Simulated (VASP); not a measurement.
ZrS2 (1T layered) relaxed at rising pressure, in one space group throughout; other phases were not tried. The pressures are those reached. Calculation: PBEsol GGA, VASP's PBE PAW potentials (set 64) (plane waves; VASP).

Without a dispersion term in the relaxation, distances and binding between the weakly bound layers, chains or molecules are unreliable, and so is what depends on them.

```json
[
 {"P (GPa)": "0.00", "V (Å³/atom)": "22.156", "k-mesh": "7×7×4"},
 {"P (GPa)": "5.00", "V (Å³/atom)": "19.759", "k-mesh": "7×7×4"},
 {"P (GPa)": "9.96", "V (Å³/atom)": "18.523", "k-mesh": "10×10×6"},
 {"P (GPa)": "19.98", "V (Å³/atom)": "16.885", "k-mesh": "10×10×6"},
 {"P (GPa)": "29.96", "V (Å³/atom)": "15.695", "k-mesh": "11×11×6"}
]
```

A change of mesh leaves a small step in the series.

Problem. Fit an equation of state and predict the volume at 44.99 GPa.

Solution. Least squares on the third-order Birch-Murnaghan form, P = (3B0/2)(y⁷ − y⁵)[1 + (3/4)(B′ − 4)(y² − 1)] with y = (V0/V)^(1/3), gives V0 = 22.039 Å³/atom, B0 = 37 GPa and B′ = 5.1, and so 14.544 Å³/atom. The run gave 14.293 Å³/atom, -1.7 % from the fit.

Pressures at which the relaxation failed are left out.

The compound is ZrS2 in the 1T layered structure.
